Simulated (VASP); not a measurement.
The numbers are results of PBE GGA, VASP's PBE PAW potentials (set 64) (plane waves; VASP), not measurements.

VASP input:

POSCAR:
```
HfS2
1
    1.8150000000    -3.1436720000     0.0000000000
    1.8150000000     3.1436720000     0.0000000000
    0.0000000000     0.0000000000     5.8500000000
Hf S
1 2
Direct
  0.0000000000   0.0000000000   0.0000000000
  0.3333330000   0.6666670000   0.2500000000
  0.6666670000   0.3333330000   0.7500000000
```

KPOINTS:
```
Regular mesh
0
gamma
 8 8 4
```

INCAR:
```
ISMEAR  =  0   ! Gaussian
PREC  =  Accurate
ALGO  =  Normal
LASPH  =  .TRUE.   ! aspherical one-centre terms
LREAL  =  .FALSE.
ISIF  =  2
SIGMA  =  0.05
ENCUT  =  400
LWAVE  =  .FALSE.
LMAXMIX  =  6   ! l cut-off of mixed one-centre charges
GGA  =  PE   ! PBE
EDIFF  =  1E-6   ! SCF stop (eV)
ISYM  =  0
LCHARG  =  .FALSE.
NELM  =  100
SYSTEM  =  HfS2
```

POTCAR, in this order: Hf_pv S (PBE.64 set). Program: vasp_std.

### Question
Estimate the energy per atom (σ→0).

### Answer

The energy per atom (σ→0) is -735.9 kJ/mol-atom.

### OSZICAR
```
...
DAV:   8    -0.228844444029E+02    0.42474E-01   -0.20975E-01  4786   0.298E+00    0.170E+00
DAV:   9    -0.228806569116E+02    0.37875E-02   -0.30643E-02  5473   0.110E+00    0.728E-01
DAV:  10    -0.228807529472E+02   -0.96036E-04   -0.28659E-03  5332   0.323E-01    0.290E-01
DAV:  11    -0.228808511355E+02   -0.98188E-04   -0.47433E-04  5514   0.139E-01    0.399E-01
DAV:  12    -0.228808074202E+02    0.43715E-04   -0.17724E-04  5038   0.733E-02    0.498E-02
DAV:  13    -0.228808095155E+02   -0.20953E-05   -0.80729E-06  5360   0.215E-02    0.778E-03
DAV:  14    -0.228808097045E+02   -0.18897E-06   -0.79017E-07  3947   0.624E-03
   1 F= -.22880810E+02 E0= -.22880810E+02  d E =-.989161E-14
```

The compound is HfS2 in the 1T layered structure. The cell was not relaxed at this level. The run is one of a series of settings (ISYM = 0 against the base run), some of them coarse on purpose.
